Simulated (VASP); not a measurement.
# TlPdCl4 (P1) in VASP: a series of runs

Runs on TlPdCl4. Level: PBE. Tasks: single point.

Everything below comes from runs of VASP 6.6.1. Logs are shortened: lines on timing, memory, paths and dates and some standing lists are left out, and cuts for length are marked.

### 1 The crystal as given

The typed cell holds 12 atoms: a = 6.619 Å, b = 6.549 Å, c = 8.684 Å, α = 67.96°, β = 67.74°, γ = 90.49°.

The cell was built by a generator and needn't be a form met in nature.

### 2 Single point, PBE

Contents of INCAR:

```
SYSTEM = TlPdCl4
PREC = Accurate
ENCUT = 520
EDIFF = 1E-7
ISMEAR = -1
SIGMA = 0.1
LREAL = .False.
LASPH = .True.
NELM = 100
ALGO = Fast
ISIF = 2
LWAVE = .False.
LCHARG = .False.
GGA = PE
NBANDS = 63
```

Contents of KPOINTS:

```
Automatic mesh
0
Gamma
  3 3 2
  0 0 0
```

Contents of POSCAR:

```
TlPdCl4
1.0
   -0.0278960000      6.6185400000     -0.0039350000
    6.5487660000     -0.0278960000     -0.0056340000
    3.2667000000      3.2996970000     -7.3388950000
Tl Cl Pd
2 8 2
Direct
    0.3730003338      0.1616546095      0.7402758156
    0.6434860167      0.8517267335      0.2470592990
    0.7473446607      0.3977115860      0.5631789924
    0.9289036678      0.6994501083      0.0741331034
    0.1929049426      0.0079513955      0.5987600478
    0.5736836326      0.2389436169      0.0666683944
    0.3092636506      0.6162746300      0.3985477318
    0.1028422717      0.3057105640      0.9411604802
    0.7918625446      0.9478774471      0.4464910152
    0.4534131466      0.8285611154      0.9142025749
    0.8696873514      0.6051326412      0.7528116240
    0.1206654800      0.3814031695      0.2728836366
```

Potentials or basis: VASP PAW PBE potentials, release 64 (Tl_d, Cl, Pd).

Run with:

```bash
$ cat potpaw_PBE.64/Tl_d/POTCAR potpaw_PBE.64/Cl/POTCAR potpaw_PBE.64/Pd/POTCAR > POTCAR
$ mpirun -np 1 vasp_std > vasp.out
```

OUTCAR:

```text
SYSTEM = TlPdCl4
   PREC = Accurate
   ENCUT = 520
   EDIFF = 1E-7
   ISMEAR = -1
   LREAL = .False.
   LASPH = .True.
   NELM = 100
   ISIF = 2
   GGA = PE

 ion  position               nearest neighbor table
   1  0.373  0.162  0.740-  10 2.34   5 2.44   8 2.46   3 2.48
   2  0.643  0.852  0.247-   7 2.28   4 2.41   9 2.54   6 2.59
   3  0.747  0.398  0.563-   1 2.48  11 2.81  12 2.82
   4  0.929  0.699  0.074-   2 2.41  12 2.82
   5  0.193  0.008  0.599-   1 2.44  11 2.90
   6  0.574  0.239  0.067-   2 2.59  11 2.83
   7  0.309  0.616  0.399-   2 2.28  12 2.72
   8  0.103  0.306  0.941-   1 2.46  11 2.91
   9  0.792  0.948  0.446-   2 2.54  11 2.99  12 3.04
  10  0.453  0.829  0.914-   1 2.34
  11  0.870  0.605  0.753-   3 2.81   6 2.83   5 2.90   8 2.91   9 2.99
  12  0.121  0.381  0.273-   7 2.72   4 2.82   3 2.82   9 3.04

  LATTYP: Found a triclinic cell.
 ALAT       =     8.6960651617
 B/A-ratio  =     1.6867662200
 C/A-ratio  =     0.7611028476
 COS(alpha) =     0.0011874579
 COS(beta)  =     0.3847436628
 COS(gamma) =     0.8431903687

  Lattice vectors:

 A1 = (   3.2820660000,  -3.3275930000,   7.3332610000)
 A2 = (  -0.0125300000,  -0.0087500000,  14.6682210000)
 A3 = (   0.0278960000,  -6.6185400000,   0.0039350000)

Analysis of symmetry for initial positions (statically):
=====================================================================
 Subroutine PRICEL returns:
 Original cell was already a primitive cell.

 Routine SETGRP: Setting up the symmetry group for a
 triclinic supercell.

 Subroutine GETGRP returns: Found  1 space group operations
 (whereof  1 operations were pure point group operations)
 out of a pool of  2 trial point group operations.

The static configuration has the point symmetry C_1 .

Analysis of symmetry for dynamics (positions and initial velocities):
=====================================================================
 Subroutine PRICEL returns:
 Original cell was already a primitive cell.

 Routine SETGRP: Setting up the symmetry group for a
 triclinic supercell.

 Subroutine GETGRP returns: Found  1 space group operations
 (whereof  1 operations were pure point group operations)
 out of a pool of  2 trial point group operations.

The dynamic configuration has the point symmetry C_1 .

 Subroutine INISYM returns: Found  1 space group operations
 (whereof  1 operations are pure point group operations),
 and found     1 'primitive' translations

----------------------------------------------------------------------------------------

                                     Primitive cell

  volume of cell :     317.8783

  direct lattice vectors                    reciprocal lattice vectors
    -0.027896000  6.618540000 -0.003935000     0.000702521  0.151134272  0.068265349
     6.548766000 -0.027896000 -0.005634000     0.152762204  0.000684477  0.068305495
     3.266700000  3.299697000 -7.338895000    -0.000117651 -0.000081561 -0.136349336

  length of vectors
     6.618599958  6.548827838  8.684394567     0.165837931  0.167339177  0.136349411

  position of ions in fractional coordinates (direct lattice)
     0.373000334  0.161654609  0.740275816
     0.643486017  0.851726734  0.247059299
     0.747344661  0.397711586  0.563178992
     0.928903668  0.699450108  0.074133103
     0.192904943  0.007951396  0.598760048
     0.573683633  0.238943617  0.066668394
     0.309263651  0.616274630  0.398547732
     0.102842272  0.305710564  0.941160480
     0.791862545  0.947877447  0.446491015
     0.453413147  0.828561115  0.914202575
     0.869687351  0.605132641  0.752811624
     0.120665480  0.381403169  0.272883637

  ion indices of the primitive-cell ions
   primitive index   ion index
                 1           1
                 2           2
                 3           3
                 4           4
                 5           5
                 6           6
                 7           7
                 8           8
                 9           9
                10          10
                11          11
                12          12

----------------------------------------------------------------------------------------

 KPOINTS: Automatic mesh

Automatic generation of k-mesh.
 Grid dimensions read from file:
 generate k-points for:    3    3    2

 Generating k-lattice:

  Cartesian coordinates                     Fractional coordinates (reciprocal lattice)
     0.000234174  0.050378091  0.022755116     0.333333333 -0.000000000  0.000000000
     0.050920735  0.000228159  0.022768498    -0.000000000  0.333333333  0.000000000
    -0.000058825 -0.000040781 -0.068174668     0.000000000 -0.000000000  0.500000000

  Length of vectors
     0.055279310  0.055779726  0.068174705

  Shift w.r.t. Gamma in fractional coordinates (k-lattice)
     0.000000000  0.000000000  0.000000000

 Subroutine IBZKPT returns following result:
 ===========================================

 Found     10 irreducible k-points:

 Following reciprocal coordinates:
            Coordinates               Weight
  0.000000  0.000000  0.000000      1.000000
  0.333333 -0.000000 -0.000000      2.000000
 -0.000000  0.333333 -0.000000      2.000000
  0.333333  0.333333 -0.000000      2.000000
 -0.333333  0.333333 -0.000000      2.000000
  0.000000  0.000000  0.500000      1.000000
  0.333333  0.000000  0.500000      2.000000
 -0.000000  0.333333  0.500000      2.000000
  0.333333  0.333333  0.500000      2.000000
 -0.333333  0.333333  0.500000      2.000000
   k-points           NKPTS =     10   k-points in BZ     NKDIM =     10   number of bands    NBANDS=     63
   number of dos      NEDOS =    301   number of ions     NIONS =     12
   total plane-waves  NPLWV = 175000
   dimension x,y,z NGX =    50 NGY =   50 NGZ =   70
   dimension x,y,z NGXF=   100 NGYF=  100 NGZF=  140
   ions per type =               2   8   2
   NGX,Y,Z   is equivalent  to a cutoff of  12.56, 12.69, 13.40 a.u.
   NGXF,Y,Z  is equivalent  to a cutoff of  25.12, 25.39, 26.80 a.u.
 SYSTEM =  TlPdCl4
   PREC   = accura    normal or accurate (medium, high low for compatibility)
   ISTART =      0    job   : 0-new  1-cont  2-samecut
   ICHARG =      2    charge: 1-file 2-atom 10-const
   ISPIN  =      1    spin polarized calculation?
   LNONCOLLINEAR =      F non collinear calculations
   LSORBIT =      F    spin-orbit coupling
   LASPH  =      T    aspherical Exc in radial PAW
   ENCUT  =  520.0 eV  38.22 Ry    6.18 a.u.  12.31 12.18 16.15*2*pi/ulx,y,z
   NELM   =    100;   NELMIN=  2; NELMDL= -5     # of ELM steps
   EDIFF  = 0.1E-06   stopping-criterion for ELM
   LREAL  =      F    real-space projection
   EDIFFG = 0.1E-05   stopping-criterion for IOM
   NSW    =      0    number of steps for IOM
   IBRION =     -1    ionic relax: 0-MD 1-quasi-New 2-CG
   NFREE  =      0    steps in history (QN), initial steepest desc. (CG)
   ISIF   =      2    stress and relaxation
   ISYM   =      2    0-nonsym 1-usesym 2-fastsym
   POTIM  = 0.5000    time-step for ionic-motion
   TEBEG  =    0.0;   TEEND  =   0.0 temperature during run
   PSTRESS=    0.0 pullay stress
   NELECT =     102.0000    total number of electrons
   NUPDOWN=      -1.0000    fix difference up-down
   EMIN   =  10.00;   EMAX   =-10.00  energy-range for DOS
   EFERMI =   0.00;   METHOD = LEGACY
   ISMEAR =    -1;   SIGMA  =   0.10  broadening in eV -4-tet -1-fermi 0-gaus
   EFERMI_NEDOS =   21; number of points for ismear=-14 and -15
   IALGO  =     68    algorithm
   IMIX   =      4    mixing-type and parameters
     AMIX     =   0.40;   BMIX     =  1.00
     AMIX_MAG =   1.60;   BMIX_MAG =  1.00
  volume/ion in A,a.u.               =      26.49       178.76
  Fermi-wavevector in a.u.,A,eV,Ry     =   1.120782  2.117971 17.090999  1.256153
  Thomas-Fermi vector in A             =   2.257431
   LORBIT       =      0    0 simple, 1 ext, 2 COOP (PROOUT), +10 PAW based schemes
   GGA     = PE    functional components
   LHFCALC =     F    Hartree Fock is set to
   AEXX    =    0.0000 exact exchange contribution
   IVDW    =     0    specifies the selected vdW correction
   LEPSILON=     F    determine dielectric tensor
   LRPA    =     F    only Hartree local field effects (RPA)
 non-spin polarized calculation
 RMM-DIIS sequential band-by-band and
  energy-cutoff  :      520.00
  volume of cell :      317.88
 maximum number of plane-waves:      8572
 NGX is ok and might be reduce to    50
   NGX = 25   NGY = 25   NGZ = 33

 number of electron     102.0000004 magnetization

 Free energy of the ion-electron system (eV)
  ---------------------------------------------------
  ext. energy  EPLUGINS =         0.00000000
  ---------------------------------------------------
  free energy    TOTEN  =       -32.30050155 eV

  energy without entropy =      -31.88025735  energy(sigma->0) =      -32.09037945

 E-fermi :   2.0832     XC(G=0):  -8.7034

 val. band max:        2.0774257842   @ k =   0.3333   0.3333   0.5000
 cond. band min:       2.0837321406   @ k =   0.3333   0.0000   0.5000
 fundamental gap:      0.0063063565
 Fermi energy:         2.0831644621

 k-point     1 :       0.0000    0.0000    0.0000
  band No.  band energies     occupation
      1     -13.5895      2.00000
      2     -13.0780      2.00000
      3     -12.8921      2.00000
      4     -12.6532      2.00000
      5     -12.6070      2.00000
      6     -12.5318      2.00000
[... 55 lines left out ...]
     62       8.7223      0.00000
     63       9.3445      0.00000

 k-point     2 :       0.3333   -0.0000   -0.0000
  band No.  band energies     occupation
      1     -13.5638      2.00000
      2     -13.0427      2.00000
      3     -12.9281      2.00000
      4     -12.6390      2.00000
      5     -12.6079      2.00000
      6     -12.5616      2.00000
[... 583 lines left out ...]
     62       8.9870      0.00000
     63       9.3351      0.00000

------------------------ aborting loop because EDIFF is reached ----------------------------------------

  FORCE on cell =-STRESS in cart. coord.  units (eV):
  Direction    XX          YY          ZZ          XY          YZ          ZX
  --------------------------------------------------------------------------------------
  -------------------------------------------------------------------------------------
  Total        3.3150332      5.0221423      1.8823939      0.8518137      3.5814280      0.7697993
  in kB       16.7085059     25.3127163      9.4876849      4.2933308     18.0511952      3.8799601
  external PRESSURE =      17.1696357 kB  Pullay stress =       0.0000000 kB

 VOLUME and BASIS-vectors are now :
 -----------------------------------------------------------------------------
  energy-cutoff  :      520.00
  volume of cell :      317.88
      direct lattice vectors                 reciprocal lattice vectors
    -0.027896000  6.618540000 -0.003935000     0.000702521  0.151134272  0.068265349
     6.548766000 -0.027896000 -0.005634000     0.152762204  0.000684477  0.068305495
     3.266700000  3.299697000 -7.338895000    -0.000117651 -0.000081561 -0.136349336

 POSITION                                       TOTAL-FORCE (eV/Angst)
 -----------------------------------------------------------------------------------
      3.46649      4.90689     -5.43519         0.682445     -0.355758      0.335231
      6.36688      5.05040     -1.82047         1.750214      1.371546      0.926769
      4.42341      6.79356     -4.13829         0.383966      0.722086      0.206163
      4.79679      6.37309     -0.55165        -0.615797      0.285861      0.113830
      2.00266      3.25225     -4.39504        -0.364284     -0.816407      0.550880
      1.76657      4.01027     -0.49288         0.313896     -0.276159     -0.049401
      5.32915      3.34477     -2.92959        -1.338378     -2.114905     -1.189548
      5.07365      3.77768     -6.90920         0.481974     -0.132785      0.187185
      7.64389      6.68782     -3.28521         0.196752      0.304364      0.138543
      8.39983      5.99441     -6.71569        -1.362571      1.277129     -0.871991
      6.39782      8.22323     -5.53164        -0.136612     -0.074152     -0.118413
      3.38578      1.68842     -2.00529         0.008396     -0.190820     -0.229248
 -----------------------------------------------------------------------------------
    total drift:                                0.000526     -0.000024      0.000195

  FREE ENERGIE OF THE ION-ELECTRON SYSTEM (eV)
  ---------------------------------------------------
  free  energy   TOTEN  =       -32.3005015473 eV

  energy  without entropy=      -31.8802573527  energy(sigma->0) =      -32.09037945
```

It took 5.7 min on 1 thread of Intel Xeon 6975P-C (Granite Rapids), shared host; peak memory 0.52 GiB.

What came out:

- Free energy: -32.3005 eV
- Pressure: 1.7 GPa
- Largest force: 2.771 eV/Å
- Band gap on the k mesh: none (metal or under the smearing width)

Forces in eV/Å, atoms in the order of the input:
```
Tl   0.682 -0.356  0.335
Tl   1.750  1.372  0.927
Cl   0.384  0.722  0.206
Cl  -0.616  0.286  0.114
Cl  -0.364 -0.816  0.551
Cl   0.314 -0.276 -0.049
Cl  -1.338 -2.115 -1.190
Cl   0.482 -0.133  0.187
Cl   0.197  0.304  0.139
Cl  -1.363  1.277 -0.872
Pd  -0.137 -0.074 -0.118
Pd   0.008 -0.191 -0.229
```

Caveat: the k mesh is coarse (spacing up to 0.43 Å⁻¹), so the values aren't converged; forces of over 1 eV/Å show positions far from the minimum, so gaps and moduli don't describe the material at rest. Spin-orbit coupling is left out, which matters for the levels of Tl.

### 3 Single point, PBE

Changes to INCAR since step 2:

```diff
@@ -3,3 +3,3 @@
 ENCUT = 520
-EDIFF = 1E-7
+EDIFF = 1E-6
 ISMEAR = -1
```

KPOINTS is that of step 2.

Contents of POSCAR:

```
TlPdCl4
1.0
   -0.0278960000      6.6185400000     -0.0039350000
    6.5487660000     -0.0278960000     -0.0056340000
    3.2667000000      3.2996970000     -7.3388950000
Tl Cl Pd
2 8 2
Direct
    0.3739483597      0.1595307548      0.7442498792
    0.6503102011      0.8456132869      0.2445264368
    0.7852654083      0.4117363137      0.5481192003
    0.9247794216      0.6931643593      0.0829003147
    0.1826933306     -0.0265068082      0.6027260836
    0.5729372417      0.2945163821      0.0474585325
    0.2817033515      0.5976752701      0.3966100067
    0.0811390981      0.3263298647      0.9538260426
    0.8176251973      0.9620532183      0.4412309260
    0.4638335923      0.8196735378      0.9305246599
    0.8686360658      0.5977125392      0.7535025920
    0.1035394403      0.3925968373      0.2693407770
```

Potentials or basis: VASP PAW PBE potentials, release 64 (Tl_d, Cl, Pd).

Run with:

```bash
$ cat potpaw_PBE.64/Tl_d/POTCAR potpaw_PBE.64/Cl/POTCAR potpaw_PBE.64/Pd/POTCAR > POTCAR
$ mpirun -np 1 vasp_std > vasp.out
```

It took 4 min on 1 thread of Intel Xeon 6975P-C (Granite Rapids), shared host; peak memory 0.52 GiB.

The run converged. Its results:

- Free energy: -32.7434 eV
- Pressure: -0.2 GPa
- Largest force: 2.250 eV/Å
- Band gap on the k mesh: none (metal or under the smearing width)

Forces in eV/Å, atoms in the order of the input:
```
Tl   0.344 -0.357  0.221
Tl   2.060 -0.664 -0.616
Cl   0.022 -0.039 -0.315
Cl  -1.009  0.888  0.754
Cl   0.026 -0.089 -0.076
Cl  -0.146 -0.241 -0.060
Cl  -0.328 -0.220 -0.139
Cl  -0.255  0.305  0.687
Cl   0.038 -0.168  0.322
Cl  -0.452  0.628 -0.199
Pd  -0.176  0.043 -0.268
Pd  -0.123 -0.089 -0.310
```

Stress tensor (GPa, compression positive):
```
-0.07 -1.18 -0.65
-1.18  0.54  1.30
-0.65  1.30 -1.02
```

Levels at points of the mesh, in eV from the Fermi level:
```
           k point  band 48  band 49  band 50  band 51  band 52  band 53  band 54  band 55
(0.00, 0.00, 0.00)    -0.47    -0.44    -0.35    -0.24     0.00     0.04     1.05     3.92
(0.00, 0.00, 0.50)    -0.53    -0.33    -0.14    -0.05     0.09     0.47     0.75     4.34
```

Caveat: the k mesh is coarse (spacing up to 0.43 Å⁻¹), so the values aren't converged; forces of over 1 eV/Å show positions far from the minimum, so gaps and moduli don't describe the material at rest.

### 4 Single point, PBE

Contents of INCAR:

```
PREC = Accurate
ENCUT = 520
EDIFF = 1E-7
ISMEAR = -1
SIGMA = 0.1
LREAL = F
LASPH = T
NELM = 100
ALGO = Fast
ISIF = 2
LWAVE = F
LCHARG = T
GGA = PE
LELF = T
LVHAR = T
NBANDS = 63
```

Contents of KPOINTS:

```
Automatic mesh
0
Gamma
  3 3 2
```

Contents of POSCAR:

```
TlPdCl4
1.0
   -0.0278960000      6.6185400000     -0.0039350000
    6.5487660000     -0.0278960000     -0.0056340000
    3.2667000000      3.2996970000     -7.3388950000
Tl Cl Pd
2 8 2
Direct
    0.3745237874      0.1581579362      0.7476711667
    0.6557125287      0.8422455161      0.2427409794
    0.8190947284      0.4240600338      0.5362251004
    0.9292951098      0.6827257262      0.0863674636
    0.1720949531     -0.0587467231      0.6065874747
    0.5702185051      0.3447337112      0.0300723693
    0.2533404602      0.5769339702      0.3961743095
    0.0650022127      0.3460609478      0.9613855368
    0.8415554302      0.9766243965      0.4343197685
    0.4775927897      0.8070596766      0.9472011383
    0.8675264599      0.5901919364      0.7546985128
    0.0871003352      0.4022899099      0.2666897072
```

Run with:

```bash
$ cat potpaw_PBE.64/Tl_d/POTCAR potpaw_PBE.64/Cl/POTCAR potpaw_PBE.64/Pd/POTCAR > POTCAR
$ mpirun -np 1 vasp_std > vasp.out
```

Run time: 4.6 min. Hardware: 1 thread of Intel Xeon 6975P-C (Granite Rapids), shared host; peak memory 0.51 GiB.

It converged, with:

- Free energy: -32.2941 eV
- Pressure: 1.2 GPa
- Largest force: 2.616 eV/Å
- Band gap on the k mesh: none (metal or under the smearing width)

Forces on the atoms (eV/Å):
```
Tl  -0.031 -0.178  0.145
Tl   1.915 -1.392 -1.114
Cl  -0.050 -0.939 -0.991
Cl  -0.668  0.844  0.925
Cl  -0.073  0.111 -0.241
Cl  -0.676 -0.361 -0.044
Cl   0.318  1.383  0.345
Cl  -0.525  0.274  0.708
Cl   0.052 -0.361  0.383
Cl   0.281  0.233  0.351
Pd   0.143  0.395 -0.283
Pd  -0.685 -0.008 -0.184
```

Stress tensor (GPa, compression positive):
```
 1.50 -1.82 -1.01
-1.82  2.10  1.47
-1.01  1.47  0.02
```

Levels at points of the mesh, in eV from the Fermi level:
```tsv
k point	band 47	band 48	band 49	band 50	band 51	band 52	band 53	band 54	band 55	band 56
(0.00, 0.00, 0.00)	-0.67	-0.57	-0.51	-0.42	-0.41	0.08	0.15	0.74	3.92	4.38
(0.00, 0.00, 0.50)	-0.68	-0.55	-0.39	-0.09	0.06	0.08	0.17	0.63	4.31	4.58
```

Caveat: the k mesh is coarse (spacing up to 0.43 Å⁻¹), so the values aren't converged; forces of over 1 eV/Å show positions far from the minimum, so gaps and moduli don't describe the material at rest. The run has no spin-orbit coupling, so splittings on Tl are missing.
